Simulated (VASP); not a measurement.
# 1T-HfTe2 monolayer and its bilayer, part 4 of 5

What are the lattice, gap and band positions of 1T-HfTe2 monolayer, and what does a second sheet change?

VASP 6.6.1, plane waves and PAW; the level of theory is named at each step.

So far. Step 12 (A rigid stacking): Energy at zero smearing: -39.20781 eV.

## Step 13: A rigid stacking

Level of this step: PBE with D3(BJ); plane waves and PAW (Hf, Te) (VASP).

Contents of INCAR:

```
SYSTEM = HfTe2
PREC = Normal
ENCUT = 350
EDIFF = 1E-05
NELM = 120
ISMEAR = 0
SIGMA = 0.03
LREAL = .FALSE.
ALGO = Fast
GGA = PE
IVDW = 12
NBANDS = 22
LASPH = .TRUE.
LORBIT = 11
LWAVE = .FALSE.
LCHARG = .FALSE.
KPAR = 4
IDIPOL = 3
LDIPOL = .TRUE.
DIPOL = 0.5 0.5 0.5
```

Contents of POSCAR:

```
HfTe2
1.0
    3.9108628569      0.0000000000      0.0000000000
   -1.9554314285      3.3869065848      0.0000000000
    0.0000000000      0.0000000000     27.2175538192
Hf Te
2 4
Direct
    0.0000000000      0.0000000000      0.3776749600
    0.3333333300      0.6666666700      0.6223250400
    0.3333333300      0.6666666700      0.3122984500
    0.6666666700      0.3333333300      0.4430514600
    0.0000000000      1.0000000000      0.5569485400
    0.6666666700      0.3333333300      0.6877015500
```

Contents of KPOINTS:

```
Automatic mesh
0
Gamma
9 9 1
0 0 0
```

The projector-augmented-wave data sets are Hf and Te (PBE family, release 64).

Run with:

```
$ mpirun -np 4 vasp_std
```

What it wrote:

```text
[... set-up lines as in an earlier step ...]
 entering main loop
       N       E                     dE             d eps       ncg     rms          rms(c)
DAV:   1     0.150346308922E+03    0.15035E+03   -0.83066E+03   528   0.780E+02
DAV:   2    -0.228865166898E+02   -0.17323E+03   -0.16873E+03   824   0.157E+02
DAV:   3    -0.384961543408E+02   -0.15610E+02   -0.15456E+02   666   0.530E+01
DAV:   4    -0.392072091063E+02   -0.71105E+00   -0.70395E+00   848   0.125E+01
[...]
RMM:  20    -0.373233602340E+02   -0.46556E-04   -0.18472E-05   422   0.137E-02    0.856E-03
RMM:  21    -0.373233736137E+02   -0.13380E-04   -0.27284E-06   308   0.688E-03    0.490E-03
RMM:  22    -0.373233781305E+02   -0.45168E-05   -0.16229E-06   259   0.532E-03
   1 F= -.39557067E+02 E0= -.39556074E+02  d E =-.198618E-02
```

Run time: 35 s. Hardware: 4 MPI ranks of AMD EPYC 7R43, shared host; peak memory 0.81 GiB.

OUTCAR, selected parts (step 13):

```text
 Edisp (eV)   -2.23369

  Total      -0.46623    -0.46623    -0.02188     0.00000     0.00000    -0.00000
  in kB      -2.07198    -2.07198    -0.09725     0.00000     0.00000    -0.00000
  external pressure =       -1.41 kB  Pullay stress =        0.00 kB

 POSITION                                       TOTAL-FORCE (eV/Angst)
 -----------------------------------------------------------------------------------
      0.00000      0.00000     10.27939         0.000000      0.000000     -0.019607
     -0.00000      2.25794     16.93817         0.000000     -0.000000     -0.074641
     -0.00000      2.25794      8.50000        -0.000000      0.000000      0.018104
      1.95543      1.12897     12.05878         0.000000      0.000000     -0.038698
      0.00000      0.00000     15.15878         0.000000      0.000000      0.095582
      1.95543      1.12897     18.71755        -0.000000     -0.000000      0.019260
 -----------------------------------------------------------------------------------
    total drift:                               -0.000006      0.000004      0.001095

  FREE ENERGIE OF THE ION-ELECTRON SYSTEM (eV)
  ---------------------------------------------------
  free  energy   TOTEN  =       -39.5570667504 eV

  energy  without entropy=      -39.5550805697  energy(sigma->0) =      -39.55607366

[... 2 parts as in an earlier step ...]

[... 1 further part left out ...]
[key lines of the parts left out:]
E-fermi :   0.3562
```

Energy at zero smearing: -39.55607 eV.

## Step 14: Relaxing the bilayer

The lowest stacking relaxes at the monolayer's lattice.

INCAR: that of step 13 with these lines changed.

```diff
@@ -3,3 +3,3 @@
 ENCUT = 350
-EDIFF = 1E-05
+EDIFF = 1E-06
 NELM = 120
@@ -17,2 +17,8 @@
 KPAR = 4
+IBRION = 2
+NSW = 50
+ISIF = 2
+EDIFFG = -0.015
+POTIM = 0.4
+MAXMIX = 40
 IDIPOL = 3
```

Contents of POSCAR:

```
HfTe2
1.0
    3.9108628569      0.0000000000      0.0000000000
   -1.9554314285      3.3869065848      0.0000000000
    0.0000000000      0.0000000000     27.2175538192
Hf Te
2 4
Direct
    0.0000000000      0.0000000000      0.3776749600
    0.0000000000      0.0000000000      0.6223250400
    0.3333333300      0.6666666700      0.3122984500
    0.6666666700      0.3333333300      0.4430514600
    0.3333333300      0.6666666700      0.5569485400
    0.6666666700      0.3333333300      0.6877015500
```

KPOINTS is that of step 13.

Run with:

```
$ mpirun -np 4 vasp_std
```

What it wrote:

```text
[... set-up lines as in an earlier step ...]
 entering main loop
       N       E                     dE             d eps       ncg     rms          rms(c)
[... 5 cycles as in an earlier step ...]
RMM:   6    -0.375504332682E+02    0.17009E+01   -0.42697E+00   550   0.697E+00    0.876E+00
RMM:   7    -0.373819757239E+02    0.16846E+00   -0.26140E+00   540   0.621E+00    0.164E+00
RMM:   8    -0.373663416626E+02    0.15634E-01   -0.36211E-01   569   0.251E+00    0.121E+00
RMM:   9    -0.373790799146E+02   -0.12738E-01   -0.17196E-01   541   0.142E+00    0.480E-01
RMM:  10    -0.373630029909E+02    0.16077E-01   -0.72420E-02   548   0.106E+00    0.186E-01
RMM:  11    -0.373648244820E+02   -0.18215E-02   -0.22937E-02   701   0.510E-01    0.212E-01
RMM:  12    -0.373646573375E+02    0.16714E-03   -0.16406E-03   637   0.152E-01    0.187E-01
RMM:  13    -0.373640366788E+02    0.62066E-03   -0.10790E-03   552   0.118E-01    0.777E-02
RMM:  14    -0.373643241814E+02   -0.28750E-03   -0.34390E-03   572   0.173E-01    0.114E-01
RMM:  15    -0.373642757885E+02    0.48393E-04   -0.31301E-04   569   0.729E-02    0.109E-01
RMM:  16    -0.373643030361E+02   -0.27248E-04   -0.79326E-05   674   0.326E-02    0.104E-01
RMM:  17    -0.373642295335E+02    0.73503E-04   -0.90706E-04   640   0.911E-02    0.438E-02
RMM:  18    -0.373645024733E+02   -0.27294E-03   -0.95029E-04   659   0.943E-02    0.123E-01
RMM:  19    -0.373645076148E+02   -0.51416E-05   -0.50256E-05   621   0.288E-02    0.130E-01
RMM:  20    -0.373647066062E+02   -0.19899E-03   -0.16030E-04   590   0.406E-02    0.175E-01
RMM:  21    -0.373646020818E+02    0.10452E-03   -0.29147E-05   549   0.212E-02    0.155E-01
RMM:  22    -0.373643531946E+02    0.24889E-03   -0.10485E-03   838   0.932E-02    0.541E-02
RMM:  23    -0.373643883029E+02   -0.35108E-04   -0.63053E-05   571   0.252E-02    0.813E-02
RMM:  24    -0.373643881604E+02    0.14251E-06   -0.55620E-06   474   0.107E-02
   1 F= -.39598854E+02 E0= -.39598173E+02  d E =-.395989E+02
 curvature:   0.00 expect dE= 0.000E+00 dE for cont linesearch  0.000E+00
 trial: gam= 0.00000 g(F)=  0.590E-03 g(S)=  0.000E+00 ort = 0.000E+00 (trialstep = 0.100E+01)
 search vector abs. value=  0.590E-03
 bond charge predicted
       N       E                     dE             d eps       ncg     rms          rms(c)
DAV:   1    -0.373646141373E+02   -0.22583E-03   -0.21819E-02   624   0.708E-01    0.128E-01
RMM:   2    -0.373650288476E+02   -0.41471E-03   -0.16916E-03   558   0.149E-01    0.238E-01
RMM:   3    -0.373646759852E+02    0.35286E-03   -0.42517E-04   534   0.848E-02    0.159E-01
RMM:   4    -0.373646660714E+02    0.99138E-05   -0.14371E-04   559   0.393E-02    0.132E-01
RMM:   5    -0.373646159400E+02    0.50131E-04   -0.11948E-04   599   0.360E-02    0.104E-01
RMM:   6    -0.373646051455E+02    0.10794E-04   -0.45528E-05   630   0.204E-02    0.813E-02
RMM:   7    -0.373645943657E+02    0.10780E-04   -0.82426E-05   616   0.285E-02    0.372E-02
RMM:   8    -0.373646002642E+02   -0.58985E-05   -0.61211E-05   615   0.228E-02    0.140E-02
RMM:   9    -0.373646079001E+02   -0.76359E-05   -0.15451E-05   605   0.132E-02    0.232E-02
RMM:  10    -0.373646092052E+02   -0.13051E-05   -0.21831E-06   351   0.576E-03    0.282E-02
RMM:  11    -0.373646073610E+02    0.18443E-05   -0.58368E-07   340   0.331E-03    0.233E-02
RMM:  12    -0.373646047255E+02    0.26355E-05   -0.33468E-06   394   0.575E-03    0.172E-02
RMM:  13    -0.373646050826E+02   -0.35708E-06   -0.37133E-07   323   0.268E-03
   2 F= -.39599249E+02 E0= -.39598559E+02  d E =-.395065E-03
[... from here on, the cycles between the ionic steps are left out ...]
   3 F= -.39599300E+02 E0= -.39598608E+02  d E =-.446410E-03
   4 F= -.39599302E+02 E0= -.39598610E+02  d E =-.448579E-03
   5 F= -.39599374E+02 E0= -.39598684E+02  d E =-.715143E-04
   6 F= -.39599539E+02 E0= -.39598865E+02  d E =-.236903E-03
   7 F= -.39599807E+02 E0= -.39599148E+02  d E =-.504942E-03
   8 F= -.39599885E+02 E0= -.39599262E+02  d E =-.582668E-03
   9 F= -.39599928E+02 E0= -.39599294E+02  d E =-.625358E-03
  10 F= -.39599990E+02 E0= -.39599364E+02  d E =-.627407E-04
  11 F= -.39600166E+02 E0= -.39599536E+02  d E =-.238304E-03
  12 F= -.39600460E+02 E0= -.39599822E+02  d E =-.532093E-03
  13 F= -.39600870E+02 E0= -.39600210E+02  d E =-.941990E-03
  14 F= -.39600992E+02 E0= -.39600297E+02  d E =-.106414E-02
  15 F= -.39601102E+02 E0= -.39600431E+02  d E =-.117433E-02
  16 F= -.39601080E+02 E0= -.39600399E+02  d E =-.115211E-02
 curvature: -16.46 expect dE=-0.147E-02 dE for cont linesearch -0.627E-06
 trial: gam= 0.21654 g(F)=  0.892E-04 g(S)=  0.000E+00 ort =-0.816E-05 (trialstep = 0.168E+01)
 search vector abs. value=  0.168E-03
 bond charge predicted
       N       E                     dE             d eps       ncg     rms          rms(c)
DAV:   1    -0.373498587363E+02    0.54863E-03   -0.16887E-02   528   0.616E-01    0.119E-01
RMM:   2    -0.373498462576E+02    0.12479E-04   -0.19957E-04   528   0.721E-02    0.593E-02
RMM:   3    -0.373498423137E+02    0.39439E-05   -0.58478E-05   566   0.320E-02    0.848E-02
RMM:   4    -0.373498555311E+02   -0.13217E-04   -0.22424E-05   532   0.179E-02    0.990E-02
RMM:   5    -0.373498802372E+02   -0.24706E-04   -0.50485E-05   562   0.187E-02    0.110E-01
RMM:   6    -0.373498693496E+02    0.10888E-04   -0.99751E-06   483   0.118E-02    0.127E-01
RMM:   7    -0.373498908873E+02   -0.21538E-04   -0.12667E-04   754   0.297E-02    0.137E-01
RMM:   8    -0.373498799135E+02    0.10974E-04   -0.10791E-05   481   0.101E-02    0.143E-01
RMM:   9    -0.373498556748E+02    0.24239E-04   -0.24444E-05   598   0.133E-02    0.134E-01
RMM:  10    -0.373498523738E+02    0.33010E-05   -0.30613E-06   390   0.652E-03    0.133E-01
RMM:  11    -0.373498299970E+02    0.22377E-04   -0.90795E-05   796   0.244E-02    0.122E-01
RMM:  12    -0.373498340304E+02   -0.40334E-05   -0.10120E-05   530   0.952E-03    0.121E-01
RMM:  13    -0.373498343204E+02   -0.29003E-06   -0.78705E-07   339   0.399E-03
  17 F= -.39601096E+02 E0= -.39600417E+02  d E =-.158462E-04
 trial-energy change:   -0.000016  1 .order   -0.000065   -0.000147    0.000018
 step:   0.7610(harm=  1.5022)  dis= 0.00129  next Energy=   -39.601108 (dE=-0.287E-04)
 reached required accuracy - stopping structural energy minimisation
```

Run time: 4.3 min. Hardware: 4 MPI ranks; peak memory 0.86 GiB; 17 min of CPU time.

OUTCAR, selected parts (step 14):

```text
   NELECT =      32.0000    total number of electrons

 Edisp (eV)   -2.25067

 E-fermi :   0.3352

 k-point     1 :       0.0000    0.0000    0.0000
  band No.  band energies     occupation
    ...
      8      -1.6380      2.00000
      9      -1.6380      2.00000
     10      -1.5855      2.00000
     11      -1.5855      2.00000
     12      -0.2850      2.00000
     13       0.7318      0.00000
     14       0.7318      0.00000
     15       0.9003      0.00000
     16       0.9003      0.00000
     17       1.2636      0.00000
    ...

 Edisp (eV)   -2.25126

  Total      -0.64607    -0.64607    -0.02966     0.00000    -0.00000     0.00000
  in kB      -2.87121    -2.87121    -0.13182     0.00000    -0.00000     0.00000
  external pressure =       -1.96 kB  Pullay stress =        0.00 kB

 POSITION                                       TOTAL-FORCE (eV/Angst)
 -----------------------------------------------------------------------------------
      0.00000      0.00000     10.32360         0.000000     -0.000000     -0.003123
      0.00000      0.00000     16.89395        -0.000000      0.000000      0.003123
     -0.00000      2.25794      8.53976        -0.000000      0.000000      0.000042
      1.95543      1.12897     12.09522         0.000000      0.000000      0.000090
     -0.00000      2.25794     15.12233        -0.000000     -0.000000     -0.000090
      1.95543      1.12897     18.67779         0.000000     -0.000000     -0.000042
 -----------------------------------------------------------------------------------
    total drift:                               -0.000000     -0.000000      0.000000

  FREE ENERGIE OF THE ION-ELECTRON SYSTEM (eV)
  ---------------------------------------------------
  free  energy   TOTEN  =       -39.6010955252 eV

  energy  without entropy=      -39.5997392946  energy(sigma->0) =      -39.60041741

 vacuum level on the upper side and lower side of the slab         5.149         5.149

[... 10 parts as in an earlier step ...]

[... 9 further parts left out ...]
```

CONTCAR:

```
HfTe2
   1.00000000000000
     3.9108628569000001    0.0000000000000000    0.0000000000000000
    -1.9554314285000001    3.3869065848000002    0.0000000000000000
     0.0000000000000000    0.0000000000000000   27.2175538191999991
  Hf              Te
     2     4
Direct
     0.0000000000000000    0.0000000000000000    0.3792993781293966
     0.0000000000000000    0.0000000000000000    0.6207006218706035
     0.3333333300000021    0.6666666699999979    0.3137593628606923
     0.6666666699999979    0.3333333300000021    0.4443905845939133
     0.3333333300000021    0.6666666699999979    0.5556094154060867
     0.6666666699999979    0.3333333300000021    0.6862406371393078
```

Relaxation path:

| step | energy less that of the first step (eV) | largest force (eV/Å) |
| --- | --- | --- |
| 1 | 0.0000 | 0.0836 |
| 2 | -0.0004 | 0.0317 |
| 3 | -0.0004 | 0.0231 |
| 4 | -0.0004 | 0.0246 |
| 5 | -0.0005 | 0.0217 |
| 6 | -0.0007 | 0.0238 |
| 7 | -0.0010 | 0.0360 |
| 8 | -0.0010 | 0.0626 |
| 9 | -0.0011 | 0.0540 |
| 10 | -0.0011 | 0.0540 |
| 11 | -0.0013 | 0.0489 |
| 12 | -0.0016 | 0.0383 |
| 13 | -0.0020 | 0.0246 |
| 14 | -0.0021 | 0.0304 |
| 15 | -0.0022 | 0.0250 |
| 16 | -0.0022 | 0.0263 |
| 17 | -0.0022 | 0.0031 |

The atoms that moved most (Å):

| atom | dx | dy | dz | length |
| --- | --- | --- | --- | --- |
| Hf1 | 0.000 | 0.000 | 0.044 | 0.044 |
| Hf2 | 0.000 | 0.000 | -0.044 | 0.044 |
| Te6 | 0.000 | 0.000 | -0.040 | 0.040 |
| Te3 | 0.000 | 0.000 | 0.040 | 0.040 |
| Te5 | 0.000 | 0.000 | -0.036 | 0.036 |
| Te4 | 0.000 | 0.000 | 0.036 | 0.036 |

The relaxed structure:

```cif
data_structure
_symmetry_space_group_name_H-M 'P 1'
_symmetry_Int_Tables_number 1
_cell_length_a 3.9109
_cell_length_b 3.9109
_cell_length_c 27.2176
_cell_angle_alpha 90.000
_cell_angle_beta 90.000
_cell_angle_gamma 120.000
_cell_volume 360.52
loop_
_atom_site_label
_atom_site_type_symbol
_atom_site_fract_x
_atom_site_fract_y
_atom_site_fract_z
_atom_site_occupancy
Hf1 Hf 0.00000 0.00000 0.37930 1
Hf2 Hf 0.00000 0.00000 0.62070 1
Te3 Te 0.33333 0.66667 0.31376 1
Te4 Te 0.66667 0.33333 0.44439 1
Te5 Te 0.33333 0.66667 0.55561 1
Te6 Te 0.66667 0.33333 0.68624 1
```

This step gave:

* electronic cycles: 148
* free energy (TOTEN): -39.60 eV
* energy at zero smearing: -39.60 eV
* Fermi energy: 0.3352 eV
* dipole moment: 0, 0, 0 e·Å

The run ended after 17 ionic steps, 0.002 eV below its first step, once the forces on the free atoms met EDIFFG = -0.015.

(Part 4 of 5 ends here.)

[Lines on the potential files, build, host, timing and source positions are cut from VASP's logs without a mark.]

[Logs are printed without paths, hosts, clocks, repeated set-up lines and the standing remarks that a program may print on its own settings, such as how far it seeks lower states.]

[Hosts, paths, dates, database ids (printed as entryN), source tags and the programs' standing remarks are cut or masked in the printed files.]

[Runs that stopped without an error message from VASP are left out.]

[In band tables of VASP the shares of atoms and orbitals are scaled to a sum of 1 inside the atoms' spheres.]
